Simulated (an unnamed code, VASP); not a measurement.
# TiS2 in two plane-wave programs

Wanted: the spread between two codes on one cell, functional and k mesh. The cell is taken from a series of runs on this material, whose earlier steps may have relaxed, scaled, displaced or heated it; both programs get it as it stands.

Calculated with the unnamed code; plane waves, with VASP 6.6.1 beside it; LDA.

### Step 1. Starting point

The cell holds 3 atoms: 1 Ti and 2 S. Its edges and angles: a = 3.320 Å, b = 3.395 Å, c = 29.504 Å, α = 90.0°, β = 90.0°, γ = 119.3°. Vacuum lies along c.

As a file:

```
Ti S
1.0
     3.32010    0.00000    0.00000
    -1.66005    2.96155    0.00000
     0.00000    0.00000   29.50400
Ti S
1 2
Direct
  0.00000 0.00000 0.33894
  0.33142 0.66284 0.38618
  0.66858 0.33716 0.29170
```

### Step 2. VASP: zone-centre phonons, LDA, pair 1

Second derivatives magnify differences that forces hide, and they need a tight electronic threshold.

Lines of VASP's logs that name or quote its potential files are left out.

Input file INCAR:

```
SYSTEM = TiS2
PREC = Accurate
ENCUT = 500
EDIFF = 1E-08
NELM = 120
ISMEAR = 1
SIGMA = 0.2
LREAL = .FALSE.
ALGO = Normal
GGA = PW92
NBANDS = 18
LASPH = .TRUE.
LORBIT = 11
LWAVE = .FALSE.
LCHARG = .FALSE.
ISIF = 2
IBRION = 8
GGA_COMPAT = .FALSE.
NELMDL = -8
KPAR = 2
```

Input file POSCAR:

```
TiS2
1.0
    3.3200996716      0.0000000000      0.0000000000
   -1.6600498358      2.9615493784      0.0000000000
    0.0000000000      0.0000000000     29.5040000000
Ti S
1 2
Direct
    0.0000000000      0.0000000000      0.3389370933
    0.3314190242      0.6628380484      0.3861781789
    0.6685809758      0.3371619516      0.2916960077
```

Input file KPOINTS:

```
Automatic mesh
0
Gamma
15 15 1
0 0 0
```

The projector-augmented-wave data sets are Ti_sv and S (LDA family, release 64).

The run is started by

```sh
> mpirun -np 2 vasp_std
```

Numbers of over 12 decimals in the logs are rounded to 6 here.

The log of the run:

```text
[banner, memory and clock lines left out]
running    2 mpi-ranks, on    1 nodes
 distrk:  each k-point on    1 cores,    2 groups
 distr:  one band on    1 cores,    1 groups

 POSCAR found type information on POSCAR TiS
 POSCAR found :  2 types and       3 ions
|                                                                             |
|               ----> ADVICE to this user running VASP <----                  |
|                                                                             |
|     You enforced a specific xc type in the INCAR file but a different       |
|     [... a line on the potential file left out ...]
|     I HOPE YOU KNOW WHAT YOU ARE DOING!                                     |
|                                                                             |

 LDA part: xc-table for (Slater(with rela. corr.)+PW92), standard interpolation
 POSCAR, INCAR and KPOINTS ok, starting setup
 FFT: planning ... GRIDC
 FFT: planning ... GRID_SOFT
 FFT: planning ... GRID
 WAVECAR not read
 entering main loop
       N       E                     dE             d eps       ncg     rms          rms(c)
DAV:   1     0.173034886872E+03    0.17303E+03   -0.10555E+04  2816   0.978E+02
DAV:   2     0.113420767636E+01   -0.17190E+03   -0.16774E+03  3090   0.243E+02
DAV:   3    -0.242300705937E+02   -0.25364E+02   -0.25284E+02  3872   0.872E+01
DAV:   4    -0.253479870217E+02   -0.11179E+01   -0.11158E+01  3240   0.180E+01
DAV:   5    -0.254283325351E+02   -0.80346E-01   -0.80331E-01  3556   0.372E+00
DAV:   6    -0.254292538682E+02   -0.92133E-03   -0.92131E-03  3350   0.482E-01
DAV:   7    -0.254292870204E+02   -0.33152E-04   -0.33153E-04  3542   0.763E-02
DAV:   8    -0.254292873161E+02   -0.29571E-06   -0.29549E-06  3392   0.847E-03    0.148E+01
DAV:   9    -0.227864325460E+02    0.26429E+01   -0.27896E+01  3028   0.463E+01    0.104E+01
DAV:  10    -0.222213004283E+02    0.56513E+00   -0.16442E+01  3036   0.320E+01    0.616E+00
DAV:  11    -0.219004617897E+02    0.32084E+00   -0.40139E+00  2536   0.168E+01    0.280E+00
DAV:  12    -0.218157099031E+02    0.84752E-01   -0.41903E-01  2678   0.551E+00    0.862E-01
DAV:  13    -0.218107583321E+02    0.49516E-02   -0.22870E-02  2962   0.115E+00    0.550E-01
DAV:  14    -0.218126683171E+02   -0.19100E-02   -0.93287E-03  2684   0.619E-01    0.464E-01
[...]
DAV:  26    -0.218099475797E+02   -0.19684E-05   -0.41362E-08  2784   0.138E-03    0.436E-04
DAV:  27    -0.218099504259E+02   -0.28462E-05   -0.91186E-08  2498   0.105E-03    0.633E-04
DAV:  28    -0.218099507739E+02   -0.34801E-06   -0.68903E-09  2414   0.590E-04    0.310E-04
DAV:  29    -0.218099509768E+02   -0.20287E-06   -0.91082E-10  1772   0.192E-04    0.203E-04
DAV:  30    -0.218099511158E+02   -0.13897E-06   -0.44322E-09  1920   0.433E-04    0.125E-04
DAV:  31    -0.218099511335E+02   -0.17692E-07   -0.11693E-10  1524   0.162E-04    0.965E-05
DAV:  32    -0.218099511444E+02   -0.10905E-07    0.85041E-11  1458   0.680E-05    0.456E-05
DAV:  33    -0.218099511474E+02   -0.30705E-08    0.16693E-10  1494   0.533E-05
   1 F= -.21809951E+02 E0= -.21810850E+02  d E =0.269577E-02
 Linear response reoptimize wavefunctions to high precision
DAV:   1    -0.218099511486E+02   -0.12137E-08    0.23297E-10  1646   0.250E-05
DAV:   2    -0.218099511487E+02   -0.72760E-11    0.24437E-10  1522   0.860E-06
 Linear response DOF=           6
 Linear response progress:
  Degree of freedom:   1/  6
       N       E                     dE             d eps       ncg     rms          rms(c)
RMM:   1    -0.686645289047E+00   -0.68665E+00    0.15519E+01  2322   0.127E+02
RMM:   2    -0.662522039575E+00    0.24123E-01   -0.28298E-01  3925   0.443E+00    0.246E-01
RMM:   3    -0.660292282354E+00    0.22298E-02   -0.23461E-02  4599   0.994E-01    0.127E-01
[...]
RMM:  10    -0.669775440696E+00   -0.10422E-04   -0.17428E-05  6151   0.907E-03    0.263E-04
RMM:  11    -0.669782887702E+00   -0.74470E-05   -0.14180E-05  6070   0.590E-03    0.982E-05
RMM:  12    -0.669784229910E+00   -0.13422E-05   -0.94909E-06  6244   0.430E-03    0.661E-05
RMM:  13    -0.669785593902E+00   -0.13640E-05   -0.75753E-06  6108   0.333E-03    0.425E-05
RMM:  14    -0.669785958983E+00   -0.36508E-06   -0.61096E-06  6179   0.270E-03    0.320E-05
RMM:  15    -0.669785837185E+00    0.12180E-06   -0.48308E-06  5864   0.229E-03    0.113E-05
RMM:  16    -0.669785742533E+00    0.94653E-07   -0.41578E-06  6164   0.198E-03    0.325E-05
RMM:  17    -0.669785847132E+00   -0.10460E-06   -0.30463E-06  6226   0.173E-03    0.504E-05
RMM:  18    -0.669785930562E+00   -0.83430E-07   -0.28691E-06  6107   0.154E-03    0.749E-05
RMM:  19    -0.669786044365E+00   -0.11380E-06   -0.21508E-06  6133   0.139E-03    0.858E-05
RMM:  20    -0.669786093867E+00   -0.49502E-07   -0.20485E-06  5755   0.126E-03    0.927E-05
RMM:  21    -0.669786114890E+00   -0.21023E-07   -0.18034E-06  5074   0.116E-03    0.834E-05
 first order change of Fermi-energy   0.79934E-02
 force on displaced ion       1 direction 2 :   0.000  -2.928   0.683
 Linear response progress:
  Degree of freedom:   3/  6
       N       E                     dE             d eps       ncg     rms          rms(c)
RMM:   1    -0.826995410071E+00   -0.82700E+00    0.18375E+01  2309   0.129E+02
[...]
RMM:  22    -0.800270472648E+00   -0.77544E-08   -0.23785E-06  6045   0.144E-03    0.606E-04
RMM:  23    -0.800270368298E+00    0.10435E-06   -0.18646E-06  5395   0.126E-03    0.680E-04
RMM:  24    -0.800270344100E+00    0.24198E-07   -0.60173E-06  5789   0.111E-03    0.753E-04
RMM:  25    -0.800270388378E+00   -0.44278E-07   -0.82484E-06  6012   0.989E-04    0.815E-04
RMM:  26    -0.800270404879E+00   -0.16501E-07   -0.89310E-06  5770   0.883E-04    0.862E-04
RMM:  27    -0.800270423231E+00   -0.18353E-07   -0.52343E-06  5312   0.796E-04    0.903E-04
 first order change of Fermi-energy  -0.83937E-03
 force on displaced ion       1 direction 3 :  -0.000   0.689 -14.227
 Linear response progress:
  Degree of freedom:   4/  6
       N       E                     dE             d eps       ncg     rms          rms(c)
RMM:   1    -0.113451972867E+00   -0.11345E+00   -0.17214E-01 10026   0.199E+00
RMM:   2    -0.962835120335E-01    0.17168E-01   -0.11795E-02  7969   0.653E-01    0.115E-01
RMM:   3    -0.968413838914E-01   -0.55787E-03   -0.13734E-03  8736   0.213E-01    0.531E-02
RMM:   4    -0.972679662042E-01   -0.42658E-03   -0.55017E-04  9751   0.999E-02    0.204E-02
RMM:   5    -0.974234604224E-01   -0.15549E-03   -0.11417E-04 10283   0.456E-02    0.981E-03
RMM:   6    -0.974006660662E-01    0.22794E-04   -0.26388E-05  9643   0.227E-02    0.651E-03
RMM:   7    -0.974015382612E-01   -0.87220E-06   -0.59582E-06  9676   0.122E-02    0.208E-03
RMM:   8    -0.974113135898E-01   -0.97753E-05   -0.62916E-06 10787   0.558E-03    0.108E-03
RMM:   9    -0.974125753959E-01   -0.12618E-05    0.26620E-06 10698   0.274E-03    0.501E-04
RMM:  10    -0.974130104126E-01   -0.43502E-06   -0.36375E-06 10757   0.148E-03    0.110E-04
RMM:  11    -0.974122842880E-01    0.72612E-06    0.98831E-07 10942   0.837E-04    0.775E-05
RMM:  12    -0.974123668082E-01   -0.82520E-07   -0.33661E-06 10936   0.469E-04    0.436E-05
RMM:  13    -0.974122041627E-01    0.16265E-06    0.26036E-07 11075   0.274E-04    0.241E-05
RMM:  14    -0.974122570303E-01   -0.52868E-07   -0.12086E-06 10903   0.169E-04    0.752E-06
RMM:  15    -0.974122781696E-01   -0.21139E-07    0.25088E-08 11151   0.107E-04    0.718E-06
RMM:  16    -0.974123028983E-01   -0.24729E-07   -0.24507E-07 10934   0.744E-05    0.228E-06
RMM:  17    -0.974123067487E-01   -0.38504E-08    0.62400E-08 11035   0.548E-05    0.189E-06
 first order change of Fermi-energy  -0.17288E-02
 force on displaced ion       2 direction 1 :  -4.301   0.011  -0.001
 Linear response progress:
  Degree of freedom:   5/  6
       N       E                     dE             d eps       ncg     rms          rms(c)
RMM:   1    -0.114748031669E+00   -0.11475E+00   -0.17277E-01  5710   0.200E+00
RMM:   2    -0.973477055355E-01    0.17400E-01   -0.11957E-02  4544   0.651E-01    0.117E-01
RMM:   3    -0.979035939510E-01   -0.55589E-03   -0.13662E-03  4920   0.213E-01    0.538E-02
RMM:   4    -0.983265372947E-01   -0.42294E-03   -0.56752E-04  5268   0.106E-01    0.253E-02
RMM:   5    -0.984419693476E-01   -0.11543E-03   -0.12050E-04  5239   0.616E-02    0.199E-02
RMM:   6    -0.984921033990E-01   -0.50134E-04   -0.29657E-05  5234   0.339E-02    0.702E-03
RMM:   7    -0.984681465897E-01    0.23957E-04   -0.11148E-05  5918   0.169E-02    0.258E-03
RMM:   8    -0.984753578403E-01   -0.72113E-05   -0.32789E-05  6118   0.744E-03    0.770E-04
RMM:   9    -0.984788387132E-01   -0.34809E-05    0.94247E-06  6141   0.354E-03    0.573E-04
RMM:  10    -0.984801278584E-01   -0.12891E-05   -0.98992E-06  6142   0.191E-03    0.190E-04
RMM:  11    -0.984793549555E-01    0.77290E-06    0.40726E-06  6229   0.108E-03    0.840E-05
RMM:  12    -0.984793413884E-01    0.13567E-07   -0.59134E-06  6251   0.620E-04    0.577E-05
RMM:  13    -0.984793105148E-01    0.30874E-07    0.32546E-07  6283   0.362E-04    0.364E-05
RMM:  14    -0.984792510287E-01    0.59486E-07   -0.16738E-06  6281   0.210E-04    0.124E-05
RMM:  15    -0.984793057007E-01   -0.54672E-07    0.25065E-08  6225   0.133E-04    0.613E-06
RMM:  16    -0.984793073760E-01   -0.16754E-08   -0.38460E-07  6293   0.886E-05    0.287E-06
RMM:  17    -0.984793411800E-01   -0.33804E-07    0.91785E-08  5904   0.667E-05    0.567E-06
RMM:  18    -0.984793304877E-01    0.10692E-07   -0.11923E-07  6123   0.534E-05    0.319E-06
RMM:  19    -0.984793305496E-01   -0.61820E-10    0.31294E-08  6140   0.442E-05    0.124E-06
 first order change of Fermi-energy   0.10572E+00
 force on displaced ion       2 direction 2 :   0.000  -4.240   0.308
 Linear response progress:
  Degree of freedom:   6/  6
       N       E                     dE             d eps       ncg     rms          rms(c)
RMM:   1    -0.167848794889E+00   -0.16785E+00   -0.17233E-01  5699   0.206E+00
RMM:   2    -0.148755892437E+00    0.19093E-01   -0.12784E-02  4691   0.641E-01    0.180E-01
RMM:   3    -0.149108180011E+00   -0.35229E-03   -0.14072E-03  4405   0.269E-01    0.134E-01
RMM:   4    -0.149172814997E+00   -0.64635E-04   -0.70165E-04  4622   0.205E-01    0.695E-02
RMM:   5    -0.149275560471E+00   -0.10275E-03   -0.26934E-04  4776   0.104E-01    0.291E-02
RMM:   6    -0.149314730950E+00   -0.39170E-04   -0.10936E-04  5444   0.548E-02    0.173E-02
RMM:   7    -0.149280580436E+00    0.34151E-04   -0.23840E-05  5740   0.275E-02    0.934E-03
RMM:   8    -0.149269968530E+00    0.10612E-04   -0.92535E-06  5374   0.145E-02    0.336E-03
RMM:   9    -0.149280650827E+00   -0.10682E-04   -0.10507E-05  5859   0.733E-03    0.189E-03
RMM:  10    -0.149276627113E+00    0.40237E-05    0.78816E-06  5743   0.406E-03    0.470E-04
RMM:  11    -0.149275530278E+00    0.10968E-05   -0.88495E-06  5988   0.205E-03    0.314E-04
RMM:  12    -0.149274244915E+00    0.12854E-05   -0.65841E-07  5969   0.104E-03    0.767E-05
RMM:  13    -0.149273701899E+00    0.54302E-06   -0.34678E-06  5565   0.668E-04    0.137E-04
RMM:  14    -0.149273360371E+00    0.34153E-06   -0.82623E-07  5845   0.439E-04    0.955E-05
RMM:  15    -0.149273222351E+00    0.13802E-06   -0.91186E-07  5502   0.330E-04    0.700E-05
RMM:  16    -0.149273093354E+00    0.12900E-06    0.11481E-07  5700   0.222E-04    0.291E-05
RMM:  17    -0.149273035848E+00    0.57505E-07    0.26246E-08  6019   0.124E-04    0.256E-05
RMM:  18    -0.149273027810E+00    0.80379E-08   -0.15714E-07  6020   0.871E-05    0.135E-05
RMM:  19    -0.149273019935E+00    0.78756E-08    0.52488E-08  5259   0.911E-05    0.429E-06
 first order change of Fermi-energy  -0.65792E+00
 force on displaced ion       2 direction 3 :   0.000   0.329  -9.906
 Linear response finished
```

Hardware: 2 MPI ranks of Intel Xeon Platinum 8488C (Sapphire Rapids), shared host.

OUTCAR, selected parts (step 2):

```text
ion  position               nearest neighbor table
   1  0.000  0.000  0.339-   3 2.39   3 2.39   2 2.39   2 2.39   3 2.41   2 2.41
   2  0.331  0.663  0.386-   1 2.39   1 2.39   1 2.41
   3  0.669  0.337  0.292-   1 2.39   1 2.39   1 2.41

  LATTYP: Found a base centered orthorhombic cell.
 ALAT       =     3.3200996716
 B/A-ratio  =     1.7840123318
 C/A-ratio  =     8.8864802019

 Subroutine GETGRP returns: Found  4 space group operations
 (whereof  2 operations were pure point group operations)

The static configuration has the point symmetry C_1h.
 The point group associated with its full space group is C_2h.

 Found     64 irreducible k-points:

   k-points           NKPTS =     64   k-points in BZ     NKDIM =     64   number of bands    NBANDS=     18

   dimension x,y,z NGX =    24 NGY =   28 NGZ =  216
   dimension x,y,z NGXF=    48 NGYF=   56 NGZF=  432

   ENCUT  =  500.0 eV  36.75 Ry    6.06 a.u.   6.05  6.19 53.79*2*pi/ulx,y,z

   NELECT =      24.0000    total number of electrons

 k-points in reciprocal lattice and weights: Automatic mesh
   0.00000000  0.00000000  0.00000000       0.004
   0.06666667  0.00000000  0.00000000       0.018
   0.13333333  0.00000000  0.00000000       0.018
   0.20000000 -0.00000000  0.00000000       0.018
   0.26666667  0.00000000  0.00000000       0.018
   0.33333333  0.00000000  0.00000000       0.018
   0.40000000  0.00000000  0.00000000       0.018
   0.46666667  0.00000000  0.00000000       0.018
   0.00000000  0.06666667  0.00000000       0.009
[...]
0.00000000  0.46666667  0.00000000       0.009
   0.06666667  0.46666667  0.00000000       0.009

 average (electrostatic) potential at core
       1 -85.2798       2 -95.2904       3 -95.2904

  Total       -0.2974857     -1.4648253     -0.0119559      0.0000000     -0.0008250      0.0000000
  in kB       -1.6429551     -8.0899421     -0.0660299      0.0000000     -0.0045566      0.0000000
  external PRESSURE =      -3.2663090 kB  Pullay stress =       0.0000000 kB

  energy-cutoff  :      500.00
  volume of cell :      290.10
      direct lattice vectors                 reciprocal lattice vectors
     3.320099672  0.000000000  0.000000000     0.301195777  0.168830546  0.000000000
    -1.660049836  2.961549378  0.000000000     0.000000000  0.337661093  0.000000000
     0.000000000  0.000000000 29.504000000     0.000000000  0.000000000  0.033893709

 POSITION                                       TOTAL-FORCE (eV/Angst)
 -----------------------------------------------------------------------------------
      0.00000      0.00000     10.00000        -0.000000      0.000000      0.000000
      0.00000      1.96303     11.39380        -0.000000     -0.000268      0.005164
      1.66005      0.99852      8.60620         0.000000      0.000268     -0.005164
 -----------------------------------------------------------------------------------
    total drift:                               -0.000000     -0.000000      0.000028

 Eigenvectors and eigenvalues of the dynamical matrix
 ----------------------------------------------------

   1 f  =   11.281764 THz    70.885416 2PiTHz  376.319150 cm-1    46.657607 meV
             X         Y         Z           dx          dy          dz
      0.000000  0.000000 10.000000    -0.000000    0.045629   -0.755091
      0.000000  1.963028 11.393801    -0.000000   -0.027563    0.461647
      1.660050  0.998522  8.606199     0.000000   -0.027563    0.461647

   2 f  =    9.840299 THz    61.828423 2PiTHz  328.237049 cm-1    40.696189 meV
             X         Y         Z           dx          dy          dz
      0.000000  0.000000 10.000000    -0.000000   -0.000000    0.000000
      0.000000  1.963028 11.393801    -0.000000   -0.037055    0.706135
      1.660050  0.998522  8.606199     0.000000    0.037055   -0.706135

   3 f  =    7.419318 THz    46.616949 2PiTHz  247.481805 cm-1    30.683819 meV
             X         Y         Z           dx          dy          dz
      0.000000  0.000000 10.000000     0.000000    0.000000    0.000000
      0.000000  1.963028 11.393801    -0.707107    0.000000    0.000000
      1.660050  0.998522  8.606199     0.707107   -0.000000   -0.000000

   4 f  =    7.301525 THz    45.876836 2PiTHz  243.552667 cm-1    30.196669 meV
             X         Y         Z           dx          dy          dz
      0.000000  0.000000 10.000000     0.000000   -0.000000   -0.000000
      0.000000  1.963028 11.393801    -0.000000   -0.706135   -0.037055
      1.660050  0.998522  8.606199     0.000000    0.706135    0.037055

   5 f  =    5.077849 THz    31.905067 2PiTHz  169.378812 cm-1    21.000287 meV
             X         Y         Z           dx          dy          dz
      0.000000  0.000000 10.000000     0.000000   -0.754545   -0.045432
      0.000000  1.963028 11.393801    -0.000000    0.462093    0.027724
      1.660050  0.998522  8.606199    -0.000000    0.462093    0.027724

   6 f  =    4.979405 THz    31.286523 2PiTHz  166.095063 cm-1    20.593154 meV
             X         Y         Z           dx          dy          dz
      0.000000  0.000000 10.000000     0.758668    0.000000    0.000000
      0.000000  1.963028 11.393801    -0.460664   -0.000000   -0.000000
      1.660050  0.998522  8.606199    -0.460664   -0.000000   -0.000000

   7 f/i=    0.003060 THz     0.019228 2PiTHz    0.102079 cm-1     0.012656 meV
             X         Y         Z           dx          dy          dz
      0.000000  0.000000 10.000000     0.000000   -0.202053    0.622032
      0.000000  1.963028 11.393801     0.000000   -0.164916    0.508850
      1.660050  0.998522  8.606199     0.000000   -0.164916    0.508850

   8 f/i=    0.007304 THz     0.045895 2PiTHz    0.243648 cm-1     0.030208 meV
             X         Y         Z           dx          dy          dz
      0.000000  0.000000 10.000000    -0.000000    0.622700    0.202115
      0.000000  1.963028 11.393801    -0.000000    0.508441    0.164878
      1.660050  0.998522  8.606199    -0.000000    0.508441    0.164878

   9 f/i=    0.015266 THz     0.095921 2PiTHz    0.509231 cm-1     0.063137 meV
             X         Y         Z           dx          dy          dz
      0.000000  0.000000 10.000000     0.651477    0.000000   -0.000000
      0.000000  1.963028 11.393801     0.536460    0.000000   -0.000000
      1.660050  0.998522  8.606199     0.536460    0.000000   -0.000000

 ELASTIC MODULI CONTR FROM IONIC RELAXATION (kBar)
 Direction    XX          YY          ZZ          XY          YZ          ZX
 --------------------------------------------------------------------------------
 XX         -93.2904    -66.7886   -148.2076      0.0000     49.0896     -0.0000
 YY         -66.7886    -82.6473   -141.8825      0.0000    -34.8595     -0.0000
 ZZ        -148.2076   -141.8825   -272.2015      0.0000      6.0827     -0.0000
 XY           0.0000      0.0000      0.0000    -17.2424     -0.0000     47.9256
 YZ          49.0896    -34.8595      6.0827     -0.0000   -166.5223      0.0000
 ZX          -0.0000     -0.0000     -0.0000     47.9256      0.0000   -133.2102
 --------------------------------------------------------------------------------
```

[end of part 1 of 2]

[Lines on the potential files, build, host, timing and source positions are cut from VASP's logs without a mark.]

[Logs are printed without paths, hosts, clocks, repeated set-up lines and the standing remarks that a program may print on its own settings, such as how far it seeks lower states.]

[Hosts, paths, dates, database ids (printed as entryN), source tags and the programs' standing remarks are cut or masked in the printed files.]

[VASP runs that did not converge can be left out without a line of their own.]
